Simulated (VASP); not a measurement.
# ScCu (Pm-3m) in VASP: a series of runs

The runs below take ScCu through single point, with PBEsol.

Everything below comes from runs of VASP 6.6.1. Logs are shortened: lines on timing, memory, paths and dates and some standing lists are left out, and cuts for length are marked.

**1. Starting point**

The structure is cubic, space group Pm-3m (No. 221). Conventional cell: a = 3.232 Å, b = 3.232 Å, c = 3.232 Å, α = 90.00°, β = 90.00°, γ = 90.00°. Around Sc (site symmetry m-3m) lie 8 Cu at 2.80 Å. Cu (site symmetry m-3m) has 8 Sc at 2.80 Å as nearest neighbours.

The cell comes from a database or a generator and needn't be the stable form of this composition.

**2. Single point, PBEsol**

Contents of INCAR:

```
PREC     = Accurate       # precision mode
ENCUT    = 520            # plane-wave cutoff, eV
EDIFF    = 1E-6           # SCF threshold, eV
ISMEAR   = 0              # smearing method
SIGMA    = 0.05           # smearing width, eV
LREAL    = False          # projectors in reciprocal space
LASPH    = True           # aspherical terms in the spheres
NELM     = 100            # most SCF steps
ALGO     = Normal         # electronic algorithm
ISIF     = 2              # what is computed and relaxed
LWAVE    = False          # write WAVECAR
LCHARG   = False          # write CHGCAR
GGA      = PS             # functional
NBANDS   = 18             # bands
```

Contents of KPOINTS:

```
regular mesh
0
Gamma
  10 10 10
```

Contents of POSCAR:

```
ScCu
1.0
    3.2318483440      0.0000000000      0.0000000000
    0.0000000000      3.2318483440      0.0000000000
    0.0000000000      0.0000000000      3.2318483440
Sc Cu
1 1
Direct
    0.0000000000      0.0000000000      0.0000000000
    0.5000000000      0.5000000000      0.5000000000
```

Potentials or basis: VASP PAW PBE potentials, release 64 (Sc_sv, Cu).

Launch:

```sh
> cat potpaw_PBE.64/Sc_sv/POTCAR potpaw_PBE.64/Cu/POTCAR > POTCAR
> mpirun -np 1 vasp_std > vasp.out
```

OUTCAR:

```text
PREC = Accurate
   ENCUT = 520
   EDIFF = 1E-6
   ISMEAR = 0
   LREAL = False
   LASPH = True
   NELM = 100
   ISIF = 2
   GGA = PS

 ion  position               nearest neighbor table
   1  0.000  0.000  0.000-   2 2.80   2 2.80   2 2.80   2 2.80   2 2.80   2 2.80   2 2.80   2 2.80

   2  0.500  0.500  0.500-   1 2.80   1 2.80   1 2.80   1 2.80   1 2.80   1 2.80   1 2.80   1 2.80

  LATTYP: Found a simple cubic cell.
 ALAT       =     3.2318483440

  Lattice vectors:

 A1 = (   3.2318483440,   0.0000000000,   0.0000000000)
 A2 = (   0.0000000000,   3.2318483440,   0.0000000000)
 A3 = (   0.0000000000,   0.0000000000,   3.2318483440)

Analysis of symmetry for initial positions (statically):
=====================================================================
 Subroutine PRICEL returns:
 Original cell was already a primitive cell.

 Routine SETGRP: Setting up the symmetry group for a
 simple cubic supercell.

 Subroutine GETGRP returns: Found 48 space group operations
 (whereof 48 operations were pure point group operations)
 out of a pool of 48 trial point group operations.

The static configuration has the point symmetry O_h .

Analysis of symmetry for dynamics (positions and initial velocities):
=====================================================================
 Subroutine PRICEL returns:
 Original cell was already a primitive cell.

 Routine SETGRP: Setting up the symmetry group for a
 simple cubic supercell.

 Subroutine GETGRP returns: Found 48 space group operations
 (whereof 48 operations were pure point group operations)
 out of a pool of 48 trial point group operations.

The dynamic configuration has the point symmetry O_h .

 Subroutine INISYM returns: Found 48 space group operations
 (whereof 48 operations are pure point group operations),
 and found     1 'primitive' translations

----------------------------------------------------------------------------------------

                                     Primitive cell

  volume of cell :      33.7562

  direct lattice vectors                    reciprocal lattice vectors
     3.231848344  0.000000000  0.000000000     0.309420460  0.000000000  0.000000000
     0.000000000  3.231848344  0.000000000     0.000000000  0.309420460  0.000000000
     0.000000000  0.000000000  3.231848344     0.000000000  0.000000000  0.309420460

  length of vectors
     3.231848344  3.231848344  3.231848344     0.309420460  0.309420460  0.309420460

  position of ions in fractional coordinates (direct lattice)
     0.000000000  0.000000000  0.000000000
     0.500000000  0.500000000  0.500000000

  ion indices of the primitive-cell ions
   primitive index   ion index
                 1           1
                 2           2

----------------------------------------------------------------------------------------

 KPOINTS: regular mesh

Automatic generation of k-mesh.
 Grid dimensions read from file:
 generate k-points for:   10   10   10

 Generating k-lattice:

  Cartesian coordinates                     Fractional coordinates (reciprocal lattice)
     0.030942046  0.000000000  0.000000000     0.100000000  0.000000000  0.000000000
     0.000000000  0.030942046  0.000000000     0.000000000  0.100000000  0.000000000
     0.000000000  0.000000000  0.030942046     0.000000000  0.000000000  0.100000000

  Length of vectors
     0.030942046  0.030942046  0.030942046

  Shift w.r.t. Gamma in fractional coordinates (k-lattice)
     0.000000000  0.000000000  0.000000000

 Subroutine IBZKPT returns following result:
 ===========================================

 Found     56 irreducible k-points:

 Following reciprocal coordinates:
            Coordinates               Weight
  0.000000  0.000000  0.000000      1.000000
  0.100000  0.000000  0.000000      6.000000
  0.200000  0.000000  0.000000      6.000000
  0.300000  0.000000  0.000000      6.000000
  0.400000  0.000000  0.000000      6.000000
  0.500000  0.000000  0.000000      3.000000
[... 16 lines left out ...]
  0.200000  0.100000  0.100000     24.000000
  0.300000  0.100000  0.100000     24.000000
 [... further k-points ...]
   k-points           NKPTS =     56   k-points in BZ     NKDIM =     56   number of bands    NBANDS=     18
   number of dos      NEDOS =    301   number of ions     NIONS =      2
   total plane-waves  NPLWV =  13824
   dimension x,y,z NGX =    24 NGY =   24 NGZ =   24
   dimension x,y,z NGXF=    48 NGYF=   48 NGZF=   48
   ions per type =               1   1
   NGX,Y,Z   is equivalent  to a cutoff of  12.35, 12.35, 12.35 a.u.
   NGXF,Y,Z  is equivalent  to a cutoff of  24.69, 24.69, 24.69 a.u.
 SYSTEM =  unknown system
   PREC   = accura    normal or accurate (medium, high low for compatibility)
   ISTART =      0    job   : 0-new  1-cont  2-samecut
   ICHARG =      2    charge: 1-file 2-atom 10-const
   ISPIN  =      1    spin polarized calculation?
   LNONCOLLINEAR =      F non collinear calculations
   LSORBIT =      F    spin-orbit coupling
   LASPH  =      T    aspherical Exc in radial PAW
   ENCUT  =  520.0 eV  38.22 Ry    6.18 a.u.   6.01  6.01  6.01*2*pi/ulx,y,z
   NELM   =    100;   NELMIN=  2; NELMDL= -5     # of ELM steps
   EDIFF  = 0.1E-05   stopping-criterion for ELM
   LREAL  =      F    real-space projection
   EDIFFG = 0.1E-04   stopping-criterion for IOM
   NSW    =      0    number of steps for IOM
   IBRION =     -1    ionic relax: 0-MD 1-quasi-New 2-CG
   NFREE  =      0    steps in history (QN), initial steepest desc. (CG)
   ISIF   =      2    stress and relaxation
   ISYM   =      2    0-nonsym 1-usesym 2-fastsym
   POTIM  = 0.5000    time-step for ionic-motion
   TEBEG  =    0.0;   TEEND  =   0.0 temperature during run
   PSTRESS=    0.0 pullay stress
   NELECT =      22.0000    total number of electrons
   NUPDOWN=      -1.0000    fix difference up-down
   EMIN   =  10.00;   EMAX   =-10.00  energy-range for DOS
   EFERMI =   0.00;   METHOD = LEGACY
   ISMEAR =     0;   SIGMA  =   0.05  broadening in eV -4-tet -1-fermi 0-gaus
   EFERMI_NEDOS =   21; number of points for ismear=-14 and -15
   IALGO  =     38    algorithm
   IMIX   =      4    mixing-type and parameters
     AMIX     =   0.40;   BMIX     =  1.00
     AMIX_MAG =   1.60;   BMIX_MAG =  1.00
  volume/ion in A,a.u.               =      16.88       113.90
  Fermi-wavevector in a.u.,A,eV,Ry     =   1.419378  2.682236 27.410760  2.014634
  Thomas-Fermi vector in A             =   2.540405
   LORBIT       =      0    0 simple, 1 ext, 2 COOP (PROOUT), +10 PAW based schemes
   GGA     = PS    functional components
   LHFCALC =     F    Hartree Fock is set to
   AEXX    =    0.0000 exact exchange contribution
   IVDW    =     0    specifies the selected vdW correction
   LEPSILON=     F    determine dielectric tensor
   LRPA    =     F    only Hartree local field effects (RPA)
 non-spin polarized calculation
 Gauss-broadening in eV      SIGMA  =   0.05
  energy-cutoff  :      520.00
  volume of cell :       33.76
 maximum number of plane-waves:       934
   NGX = 13   NGY = 13   NGZ = 13

 number of electron      22.0000000 magnetization

 Free energy of the ion-electron system (eV)
  ---------------------------------------------------
  ext. energy  EPLUGINS =         0.00000000
  ---------------------------------------------------
  free energy    TOTEN  =       -11.43437267 eV

  energy without entropy =      -11.43329194  energy(sigma->0) =      -11.43383231

 E-fermi :   5.5356     XC(G=0): -11.3681

 val. band max:        5.5160618818   @ k =   0.3000   0.3000   0.3000
 cond. band min:       5.6093450630   @ k =   0.3000   0.2000   0.2000
 fundamental gap:      0.0932831812
 Fermi energy:         5.5356104070

 k-point     1 :       0.0000    0.0000    0.0000
  band No.  band energies     occupation
      1     -43.8601      2.00000
      2     -22.4638      2.00000
      3     -22.4638      2.00000
      4     -22.4638      2.00000
      5      -1.6231      2.00000
      6       1.6475      2.00000
[... 10 lines left out ...]
     17      12.4456      0.00000
     18      12.4456      0.00000

 k-point     2 :       0.1000    0.0000    0.0000
  band No.  band energies     occupation
      1     -43.8577      2.00000
      2     -22.4887      2.00000
      3     -22.4617      2.00000
      4     -22.4617      2.00000
      5      -1.4566      2.00000
      6       1.6848      2.00000
[... 10 lines left out ...]
     17      12.8796      0.00000
     18      12.8796      0.00000

 k-point     3 :       0.2000    0.0000    0.0000
  band No.  band energies     occupation
      1     -43.8517      2.00000
      2     -22.5536      2.00000
      3     -22.4564      2.00000
      4     -22.4564      2.00000
      5      -0.9718      2.00000
      6       1.7855      2.00000
[... 10 lines left out ...]
     17      13.9204      0.00000
     18      13.9204      0.00000

 k-point     4 :       0.3000    0.0000    0.0000
  band No.  band energies     occupation
      1     -43.8441      2.00000
      2     -22.6327      2.00000
      3     -22.4498      2.00000
      4     -22.4498      2.00000
      5      -0.2179      2.00000
      6       1.9169      2.00000
[... 10 lines left out ...]
     17      15.2679      0.00000
     18      15.2679      0.00000

 k-point     5 :       0.4000    0.0000    0.0000
  band No.  band energies     occupation
      1     -43.8380      2.00000
      2     -22.6959      2.00000
      3     -22.4445      2.00000
      4     -22.4445      2.00000
      5       0.6773      2.00000
      6       2.0299      2.00000
[... 10 lines left out ...]
     17      16.7888      0.00000
     18      16.7891      0.00000

 k-point     6 :       0.5000    0.0000    0.0000
  band No.  band energies     occupation
      1     -43.8357      2.00000
      2     -22.7199      2.00000
      3     -22.4424      2.00000
      4     -22.4424      2.00000
      5       1.2097      2.00000
      6       2.0748      2.00000
[... 10 lines left out ...]
     17      16.8999      0.00000
     18      18.1017      0.00000

 k-point     7 :       0.1000    0.1000    0.0000
  band No.  band energies     occupation
      1     -43.8554      2.00000
      2     -22.4883      2.00000
      3     -22.4848      2.00000
      4     -22.4597      2.00000
      5      -1.2933      2.00000
      6       1.7218      2.00000
[... 10 lines left out ...]
     17      12.2688      0.00000
     18      13.2557      0.00000

 k-point     8 :       0.2000    0.1000    0.0000
  band No.  band energies     occupation
      1     -43.8494      2.00000
      2     -22.5510      2.00000
      3     -22.4807      2.00000
      4     -22.4543      2.00000
      5      -0.8191      2.00000
      6       1.8126      2.00000
[... 10 lines left out ...]
     17      13.0863      0.00000
     18      14.1993      0.00000
[... 229 lines left out ...]
     17      12.4133      0.00000
     18      13.7669      0.00000

 k-point    20 :       0.5000    0.4000    0.0000
  band No.  band energies     occupation
      1     -43.8148      2.00000
      2     -22.6844      2.00000
      3     -22.6583      2.00000
      4     -22.4214      2.00000
      5       1.3145      2.00000
      6       1.6047      2.00000
[... 10 lines left out ...]
     17      12.5310      0.00000
     18      13.1952      0.00000

 k-point    21 :       0.5000    0.5000    0.0000
  band No.  band energies     occupation
      1     -43.8126      2.00000
      2     -22.6806      2.00000
      3     -22.6806      2.00000
      4     -22.4192      2.00000
      5       1.2890      2.00000
      6       1.5691      2.00000
[... 10 lines left out ...]
     17      12.3092      0.00000
     18      12.8797      0.00000

 k-point    22 :       0.1000    0.1000    0.1000
  band No.  band energies     occupation
      1     -43.8531      2.00000
      2     -22.4876      2.00000
      3     -22.4827      2.00000
      4     -22.4827      2.00000
      5      -1.1329      2.00000
      6       1.7683      2.00000
[... 10 lines left out ...]
     17      12.4085      0.00000
     18      12.6258      0.00000

 k-point    23 :       0.2000    0.1000    0.1000
  band No.  band energies     occupation
      1     -43.8471      2.00000
      2     -22.5485      2.00000
      3     -22.4797      2.00000
      4     -22.4772      2.00000
      5      -0.6681      2.00000
      6       1.8530      2.00000
[... 10 lines left out ...]
     17      13.2989      0.00000
     18      13.3485      0.00000

 k-point    24 :       0.3000    0.1000    0.1000
  band No.  band energies     occupation
      1     -43.8396      2.00000
      2     -22.6265      2.00000
      3     -22.4723      2.00000
      4     -22.4703      2.00000
      5       0.0460      2.00000
      6       1.9634      2.00000
[... 10 lines left out ...]
     17      14.2489      0.00000
     18      14.4449      0.00000

 [... further k-points ...]
[... 5 lines left out ...]
  --------------------------------------------------------------------------------------
  -------------------------------------------------------------------------------------
  Total       -0.3106790     -0.3106790     -0.3106790      0.0000000      0.0000000     -0.0000000
  in kB      -14.7458411    -14.7458411    -14.7458411      0.0000000      0.0000000     -0.0000000
  external PRESSURE =     -14.7458411 kB  Pullay stress =       0.0000000 kB

 VOLUME and BASIS-vectors are now :
 -----------------------------------------------------------------------------
  energy-cutoff  :      520.00
  volume of cell :       33.76
      direct lattice vectors                 reciprocal lattice vectors
     3.231848344  0.000000000  0.000000000     0.309420460  0.000000000  0.000000000
     0.000000000  3.231848344  0.000000000     0.000000000  0.309420460  0.000000000
     0.000000000  0.000000000  3.231848344     0.000000000  0.000000000  0.309420460

 POSITION                                       TOTAL-FORCE (eV/Angst)
 -----------------------------------------------------------------------------------
      0.00000      0.00000      0.00000         0.000000      0.000000      0.000000
      1.61592      1.61592      1.61592         0.000000      0.000000      0.000000
 -----------------------------------------------------------------------------------
    total drift:                                0.000000      0.000000     -0.000000

  FREE ENERGIE OF THE ION-ELECTRON SYSTEM (eV)
  ---------------------------------------------------
  free  energy   TOTEN  =       -11.4343726706 eV

  energy  without entropy=      -11.4332919446  energy(sigma->0) =      -11.43383231
```

Run time: 13 s. Hardware: 1 thread of Intel Xeon Platinum 8488C (Sapphire Rapids), shared host; peak memory 0.16 GiB.

Results:

| Item | Value |
| --- | --- |
| Free energy | -11.4344 eV |
| Pressure | -1.5 GPa |
| Band gap on the k mesh | none (metal or under the smearing width) |

Caveat: the PAW data sets were made with another functional, which shifts forces and pressure a little.

(Part 1 of 4 ends here.)
